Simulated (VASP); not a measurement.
Method: r2SCAN meta-GGA, VASP's PBE PAW potentials (set 64) (plane waves; VASP). For the first row: Settings: 520 eV cut-off, 18×18×10 Γ-centred mesh, first-order Methfessel-Paxton smearing of 0.10 eV, potentials Be.

```csv
system,energy (eV/atom)
Be (hcp),-4.3386
Be atom,-0.5407
```

The atom is a closed-shell singlet with no net spin, in a large box without symmetry; no zero-point energy is added.

The cohesive energy of Be is the energy of the free atom less that of the crystal per atom: -0.5407 − (-4.3386) = 3.798 eV/atom. Measured: 3.320 eV/atom at 0 K (as given by Kittel, Introduction to Solid State Physics (2005); 0 K, 1 atm; zero-point vibration energy not added).

The crystal is elemental Be in the hcp structure.
